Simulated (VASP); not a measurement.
All values below come from PBE GGA, VASP's PBE PAW potentials (set 64) (plane waves; VASP).

The input files of a VASP run:

### KPOINTS
```
Automatic mesh
0
Gamma
11 11 1
0 0 0
```

**POSCAR**
```
C(100) slab
1
    2.5266662624    -0.0000000000    -0.0000000000
   -0.0000000000     2.5266662624     0.0000000000
    0.0000000000     0.0000000000    25.7460004403
C
12
Direct
  0.2500000000   0.5000000000   0.3091660000
  0.2500000000   0.0000000000   0.3438630000
  0.7500000000   0.0000000000   0.3785600000
  0.7500000000   0.5000000000   0.4132570000
  0.2500000000   0.5000000000   0.4479540000
  0.2500000000   0.0000000000   0.4826510000
  0.7500000000   0.0000000000   0.5173490000
  0.7500000000   0.5000000000   0.5520460000
  0.2500000000   0.5000000000   0.5867430000
  0.2500000000   0.0000000000   0.6214400000
  0.7500000000   0.0000000000   0.6561370000
  0.7500000000   0.5000000000   0.6908340000
```

INCAR:
```
# general
SYSTEM = C(100) slab
PREC   = Normal
ENCUT  = 450   # plane-wave cut-off (eV)
LREAL  = .FALSE.   # projection in real space or not
LASPH  = .TRUE.   # aspherical one-centre terms

# electronic loop
EDIFF  = 1E-5
NELM   = 100
NELMIN = 4
ALGO   = Normal   # blocked Davidson

# smearing
ISMEAR = 1
SIGMA  = 0.1

# functional
GGA    = PE   # PBE

# ions
IBRION = 2   # conjugate gradients
NSW    = 50
ISIF   = 2
EDIFFG = -0.03   # ionic stop

# output
LWAVE  = .TRUE.
LCHARG = .FALSE.

# other
LDIPOL = .TRUE.
IDIPOL = 3
DIPOL  = 0.5 0.5 0.5
```

POTCAR, in this order: C (PBE.64 set). Program: vasp_std.

The resulting files:

### OUTCAR
```
 ion  position               nearest neighbor table
   1  0.250  0.500  0.309-   2 1.55   2 1.55
   2  0.250  0.000  0.344-   1 1.55   3 1.55   1 1.55   3 1.55
   3  0.750  0.000  0.379-   2 1.55   4 1.55   4 1.55   2 1.55
   4  0.750  0.500  0.413-   3 1.55   5 1.55   3 1.55   5 1.55
   5  0.250  0.500  0.448-   6 1.55   6 1.55   4 1.55   4 1.55
   6  0.250  0.000  0.483-   5 1.55   5 1.55   7 1.55   7 1.55
   7  0.750  0.000  0.517-   8 1.55   8 1.55   6 1.55   6 1.55
   8  0.750  0.500  0.552-   7 1.55   7 1.55   9 1.55   9 1.55
   9  0.250  0.500  0.587-   8 1.55  10 1.55  10 1.55   8 1.55
  10  0.250  0.000  0.621-   9 1.55  11 1.55   9 1.55  11 1.55
  11  0.750  0.000  0.656-  10 1.55  12 1.55  12 1.55  10 1.55
  12  0.750  0.500  0.691-  11 1.55  11 1.55
  LATTYP: Found a simple tetragonal cell.
 ALAT       =     2.5266662624
 C/A-ratio  =    10.1897115671
 Subroutine PRICEL returns:
 Original cell was already a primitive cell.
 Subroutine GETGRP returns: Found  8 space group operations
The static configuration has the point symmetry C_2h.
 The point group associated with its full space group is D_2h.
The dynamic configuration has the point symmetry C_2h.
 Subroutine INISYM returns: Found  8 space group operations
 Subroutine IBZKPT returns following result:
 Found     36 irreducible k-points:
...
```

OSZICAR:
```
...
DAV:   6    -0.102395998107E+03   -0.30015E-04   -0.16790E-04  2760   0.810E-02    0.152E-02
DAV:   7    -0.102396025338E+03   -0.27231E-04   -0.16637E-05  2087   0.214E-02    0.472E-03
DAV:   8    -0.102396047573E+03   -0.22235E-04   -0.36893E-06  1831   0.963E-03    0.266E-03
DAV:   9    -0.102396079292E+03   -0.31718E-04   -0.68735E-06  2002   0.816E-03    0.198E-03
DAV:  10    -0.102396093725E+03   -0.14433E-04   -0.19699E-06  1838   0.489E-03    0.794E-04
DAV:  11    -0.102396100584E+03   -0.68591E-05   -0.11705E-06  1784   0.372E-03
   3 F= -.10239610E+03 E0= -.10239648E+03  d E =-.229938E+00
       N       E                     dE             d eps       ncg     rms          rms(c)
DAV:   1    -0.102396100839E+03   -0.71147E-05   -0.84757E-03  2435   0.551E-01    0.177E-02
DAV:   2    -0.102396109291E+03   -0.84512E-05   -0.15833E-04  2955   0.723E-02    0.110E-02
DAV:   3    -0.102396108164E+03    0.11263E-05   -0.75260E-06  1781   0.167E-02    0.633E-03
DAV:   4    -0.102396108196E+03   -0.32209E-07   -0.25560E-06  1662   0.947E-03
   4 F= -.10239611E+03 E0= -.10239650E+03  d E =-.229946E+00
       N       E                     dE             d eps       ncg     rms          rms(c)
DAV:   1    -0.102399073683E+03   -0.29655E-02   -0.31871E+00  2232   0.109E+01    0.305E-01
DAV:   2    -0.102405379798E+03   -0.63061E-02   -0.65449E-02  2984   0.149E+00    0.223E-01
DAV:   3    -0.102404918471E+03    0.46133E-03   -0.18210E-03  3026   0.303E-01    0.146E-01
DAV:   4    -0.102404793918E+03    0.12455E-03   -0.12395E-03  2729   0.271E-01    0.387E-02
DAV:   5    -0.102404824391E+03   -0.30473E-04   -0.39716E-04  2687   0.117E-01    0.294E-02
DAV:   6    -0.102404822364E+03    0.20267E-05   -0.23090E-05  2289   0.329E-02
   5 F= -.10240482E+03 E0= -.10240521E+03  d E =-.871417E-02
       N       E                     dE             d eps       ncg     rms          rms(c)
DAV:   1    -0.102406566669E+03   -0.17423E-02   -0.30969E-01  2232   0.340E+00    0.964E-02
DAV:   2    -0.102407167150E+03   -0.60048E-03   -0.62987E-03  3048   0.459E-01    0.720E-02
DAV:   3    -0.102407123164E+03    0.43986E-04   -0.17421E-04  3034   0.905E-02    0.487E-02
DAV:   4    -0.102407110407E+03    0.12757E-04   -0.10638E-04  2729   0.789E-02    0.139E-02
DAV:   5    -0.102407113604E+03   -0.31972E-05   -0.33912E-05  2157   0.345E-02
   6 F= -.10240711E+03 E0= -.10240750E+03  d E =-.110054E-01
       N       E                     dE             d eps       ncg     rms          rms(c)
DAV:   1    -0.102407797352E+03   -0.68694E-03   -0.62278E-01  2253   0.503E+00    0.155E-01
DAV:   2    -0.102409064596E+03   -0.12672E-02   -0.13283E-02  2905   0.699E-01    0.104E-01
DAV:   3    -0.102408956268E+03    0.10833E-03   -0.36278E-04  3148   0.154E-01    0.630E-02
DAV:   4    -0.102408942355E+03    0.13913E-04   -0.26353E-04  2789   0.120E-01    0.171E-02
DAV:   5    -0.102408947246E+03   -0.48912E-05   -0.62036E-05  2452   0.452E-02
   7 F= -.10240895E+03 E0= -.10240929E+03  d E =-.183364E-02
       N       E                     dE             d eps       ncg     rms          rms(c)
DAV:   1    -0.102409214205E+03   -0.27185E-03   -0.53406E-02  2253   0.147E+00    0.424E-02
DAV:   2    -0.102409311216E+03   -0.97011E-04   -0.10686E-03  2937   0.200E-01    0.313E-02
DAV:   3    -0.102409301506E+03    0.97098E-05   -0.30352E-05  2407   0.439E-02    0.199E-02
DAV:   4    -0.102409299490E+03    0.20167E-05   -0.29059E-05  2254   0.401E-02
   8 F= -.10240930E+03 E0= -.10240966E+03  d E =-.218589E-02
       N       E                     dE             d eps       ncg     rms          rms(c)
DAV:   1    -0.102409567151E+03   -0.26564E-03   -0.69139E-02  2232   0.164E+00    0.429E-02
DAV:   2    -0.102409666667E+03   -0.99516E-04   -0.12065E-03  3185   0.191E-01    0.321E-02
DAV:   3    -0.102409657582E+03    0.90852E-05   -0.33472E-05  2428   0.410E-02    0.209E-02
DAV:   4    -0.102409657422E+03    0.16004E-06   -0.17999E-05  1864   0.281E-02
   9 F= -.10240966E+03 E0= -.10241002E+03  d E =-.357932E-03
       N       E                     dE             d eps       ncg     rms          rms(c)
DAV:   1    -0.102409658584E+03   -0.10027E-05   -0.15071E-04  2435   0.769E-02    0.265E-03
DAV:   2    -0.102409658631E+03   -0.46817E-07   -0.26222E-06  1627   0.103E-02    0.179E-03
DAV:   3    -0.102409658610E+03    0.20711E-07   -0.65253E-07  1445   0.533E-03    0.579E-04
DAV:   4    -0.102409658623E+03   -0.12140E-07   -0.18834E-07  1368   0.272E-03
  10 F= -.10240966E+03 E0= -.10241002E+03  d E =-.359133E-03
       N       E                     dE             d eps       ncg     rms          rms(c)
DAV:   1    -0.102409954541E+03   -0.29593E-03   -0.26098E-02  2232   0.985E-01    0.260E-02
DAV:   2    -0.102409985646E+03   -0.31105E-04   -0.38271E-04  3083   0.102E-01    0.193E-02
DAV:   3    -0.102409982801E+03    0.28450E-05   -0.73959E-06  1802   0.229E-02    0.126E-02
DAV:   4    -0.102409983035E+03   -0.23377E-06   -0.65086E-06  1607   0.179E-02
  11 F= -.10240998E+03 E0= -.10241034E+03  d E =-.324412E-03
       N       E                     dE             d eps       ncg     rms          rms(c)
DAV:   1    -0.102410429550E+03   -0.44675E-03   -0.23508E-01  2232   0.295E+00    0.777E-02
DAV:   2    -0.102410709898E+03   -0.28035E-03   -0.34507E-03  3085   0.307E-01    0.581E-02
DAV:   3    -0.102410685097E+03    0.24802E-04   -0.78608E-05  2780   0.685E-02    0.378E-02
DAV:   4    -0.102410684369E+03    0.72777E-06   -0.42014E-05  2608   0.444E-02
  12 F= -.10241068E+03 E0= -.10241104E+03  d E =-.102575E-02
       N       E                     dE             d eps       ncg     rms          rms(c)
DAV:   1    -0.102409850096E+03    0.83500E-03   -0.94121E-01  2232   0.591E+00    0.154E-01
DAV:   2    -0.102410963051E+03   -0.11130E-02   -0.13691E-02  3085   0.613E-01    0.116E-01
DAV:   3    -0.102410866101E+03    0.96950E-04   -0.31216E-04  2829   0.137E-01    0.741E-02
DAV:   4    -0.102410860835E+03    0.52658E-05   -0.16900E-04  2856   0.883E-02    0.206E-02
DAV:   5    -0.102410865631E+03   -0.47961E-05   -0.32151E-05  2143   0.342E-02
  13 F= -.10241087E+03 E0= -.10241121E+03  d E =-.120701E-02
       N       E                     dE             d eps       ncg     rms          rms(c)
DAV:   1    -0.102410820441E+03    0.40394E-04   -0.16680E-01  2232   0.249E+00    0.668E-02
DAV:   2    -0.102411009649E+03   -0.18921E-03   -0.24223E-03  3070   0.257E-01    0.494E-02
DAV:   3    -0.102410989491E+03    0.20158E-04   -0.53404E-05  2609   0.572E-02    0.324E-02
DAV:   4    -0.102410987921E+03    0.15696E-05   -0.30095E-05  2273   0.376E-02
  14 F= -.10241099E+03 E0= -.10241134E+03  d E =-.132930E-02
       N       E                     dE             d eps       ncg     rms          rms(c)
DAV:   1    -0.102411019548E+03   -0.30057E-04   -0.84637E-02  2232   0.182E+00    0.556E-02
DAV:   2    -0.102411105817E+03   -0.86269E-04   -0.13207E-03  2834   0.217E-01    0.344E-02
DAV:   3    -0.102411093945E+03    0.11872E-04   -0.70840E-05  2865   0.581E-02    0.164E-02
DAV:   4    -0.102411092774E+03    0.11713E-05   -0.18364E-05  1958   0.261E-02
  15 F= -.10241109E+03 E0= -.10241142E+03  d E =-.104852E-03
       N       E                     dE             d eps       ncg     rms          rms(c)
DAV:   1    -0.102411144953E+03   -0.51008E-04   -0.12239E-02  2246   0.692E-01    0.208E-02
DAV:   2    -0.102411156358E+03   -0.11405E-04   -0.19087E-04  2826   0.833E-02    0.133E-02
DAV:   3    -0.102411154214E+03    0.21436E-05   -0.90048E-06  1797   0.227E-02    0.637E-03
DAV:   4    -0.102411154009E+03    0.20592E-06   -0.43648E-06  1508   0.134E-02
  16 F= -.10241115E+03 E0= -.10241149E+03  d E =-.166087E-03
```

### OUTCAR
```
------------------------ aborting loop because EDIFF is reached ----------------------------------------
  FORCE on cell =-STRESS in cart. coord.  units (eV):
  Direction    XX          YY          ZZ          XY          YZ          ZX
  --------------------------------------------------------------------------------------
  Total       -7.3744354     -0.5618899     -0.4621663      0.0000000      0.0000000      0.0000000
  in kB      -71.8842626     -5.4771707     -4.5050887      0.0000000      0.0000000      0.0000000
  external PRESSURE =     -27.2888407 kB  Pullay stress =       0.0000000 kB
  volume of cell :      164.36
      direct lattice vectors                 reciprocal lattice vectors
     2.526666262  0.000000000  0.000000000     0.395778427  0.000000000  0.000000000
     0.000000000  2.526666262  0.000000000     0.000000000  0.395778427  0.000000000
     0.000000000  0.000000000 25.746000440     0.000000000  0.000000000  0.038840984
 POSITION                                       TOTAL-FORCE (eV/Angst)
 -----------------------------------------------------------------------------------
      0.63167      1.26333      8.03621         0.000000     -0.000000     -0.004325
      0.63167      0.00000      8.82541        -0.000000      0.000000     -0.001693
      1.89500      0.00000      9.75310        -0.000000      0.000000      0.011123
      1.89500      1.26333     10.63556        -0.000000      0.000000      0.005890
      0.63167      1.26333     11.53321         0.000000     -0.000000     -0.004377
      0.63167      0.00000     12.42546         0.000000     -0.000000     -0.004066
      1.89500      0.00000     13.32054        -0.000000     -0.000000      0.004066
      1.89500      1.26333     14.21279         0.000000      0.000000      0.004377
      0.63167      1.26333     15.11044        -0.000000     -0.000000     -0.005890
      0.63167      0.00000     15.99290        -0.000000      0.000000     -0.011123
      1.89500      0.00000     16.92059        -0.000000      0.000000      0.001693
      1.89500      1.26333     17.70979        -0.000000      0.000000      0.004325
 -----------------------------------------------------------------------------------
    total drift:                                0.000000      0.000000     -0.000000
  FREE ENERGIE OF THE ION-ELECTRON SYSTEM (eV)
  ---------------------------------------------------
  free  energy   TOTEN  =      -102.4111540086 eV

  energy  without entropy=     -102.4121606992  energy(sigma->0) =     -102.41148957

 reached required accuracy - stopping structural energy minimisation
```
(Selected blocks of OUTCAR.)

CONTCAR:
```
C(100) slab
   1.00000000000000
     2.5266662624000000    0.0000000000000000    0.0000000000000000
     0.0000000000000000    2.5266662624000000    0.0000000000000000
     0.0000000000000000    0.0000000000000000   25.7460004403000013
  C
    12
Direct
     0.2500000000000000    0.5000000000000000    0.3121341619584330
     0.2500000000000000    0.0000000000000000    0.3427876960678611
     0.7500000000000000    0.0000000000000000    0.3788199323221928
     0.7500000000000000    0.5000000000000000    0.4130954572403442
     0.2500000000000000    0.5000000000000000    0.4479613380714005
     0.2500000000000000    0.0000000000000000    0.4826170285392780
     0.7500000000000000    0.0000000000000000    0.5173829714607221
     0.7500000000000000    0.5000000000000000    0.5520386619285995
     0.2500000000000000    0.5000000000000000    0.5869045427596560
     0.2500000000000000    0.0000000000000000    0.6211800676778070
     0.7500000000000000    0.0000000000000000    0.6572123039321389
     0.7500000000000000    0.5000000000000000    0.6878658380415672
```

Only the ions were relaxed: the cell was held fixed, so stress remains along the surface. The printed stress also holds Pulay stress, an artefact of the finite basis at 450 eV: across the vacuum (ZZ), a slab with relaxed ions should have almost none. The line "Pullay stress = 0" doesn't measure it.

The cell is a thin slab with vacuum, built from C (diamond): (100) face, bare and unreconstructed. The 1×1 surface cell can't form the dimer rows of the stable (2×1) reconstruction, and the run has no spin polarisation, so this isn't the ground state of the surface.
